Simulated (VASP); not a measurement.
OSZICAR of a VASP run on TiS$_{2}$ (1T layered):

File OSZICAR:
```
       N       E                     dE             d eps       ncg     rms          rms(c)
DAV:   1     0.182819833773E+03    0.18282E+03   -0.10406E+04  1600   0.124E+03
DAV:   2    -0.547230688875E+01   -0.18829E+03   -0.18681E+03  1784   0.341E+02
DAV:   3    -0.236161542575E+02   -0.18144E+02   -0.18120E+02  2528   0.100E+02
DAV:   4    -0.240339913244E+02   -0.41784E+00   -0.41767E+00  2112   0.157E+01
DAV:   5    -0.240513041560E+02   -0.17313E-01   -0.17312E-01  2544   0.269E+00    0.140E+01
DAV:   6    -0.212919961362E+02    0.27593E+01   -0.49126E+01  2312   0.527E+01    0.126E+01
DAV:   7    -0.202847402168E+02    0.10073E+01   -0.30391E+01  2296   0.367E+01    0.592E+00
DAV:   8    -0.199469278806E+02    0.33781E+00   -0.53414E+00  2064   0.174E+01    0.303E+00
DAV:   9    -0.198823835131E+02    0.64544E-01   -0.34735E-01  2032   0.472E+00    0.101E+00
DAV:  10    -0.198733928516E+02    0.89907E-02   -0.11141E-01  2168   0.244E+00    0.456E-01
DAV:  11    -0.198770356589E+02   -0.36428E-02   -0.45273E-02  2232   0.146E+00    0.403E-01
DAV:  12    -0.198734322922E+02    0.36034E-02   -0.15928E-02  2232   0.862E-01    0.736E-02
DAV:  13    -0.198734132641E+02    0.19028E-04   -0.26652E-04  1808   0.119E-01    0.328E-02
DAV:  14    -0.198733682371E+02    0.45027E-04   -0.12369E-04  2544   0.656E-02    0.122E-02
DAV:  15    -0.198733687773E+02   -0.54022E-06   -0.38130E-06  1632   0.169E-02
   1 F= -.19873369E+02 E0= -.19873369E+02  d E =0.000000E+00
```

Question: Which electronic solver shows in the log?

Answer: It is blocked Davidson (ALGO = Normal, or the opening steps of other solvers). The INCAR had ALGO = Normal.

Question: Can the final energy be trusted as converged?

Answer: The run converged. It stopped with EDIFF = 1E-6, NELM = 100 (PBE GGA, plane waves, VASP's PBE PAW potentials (set 64)).

The compound is TiS2 in the 1T layered structure. The cell was not relaxed at this level. The run is one of a series of settings (ISMEAR = -5, SIGMA removed against the base run), some of them coarse on purpose.
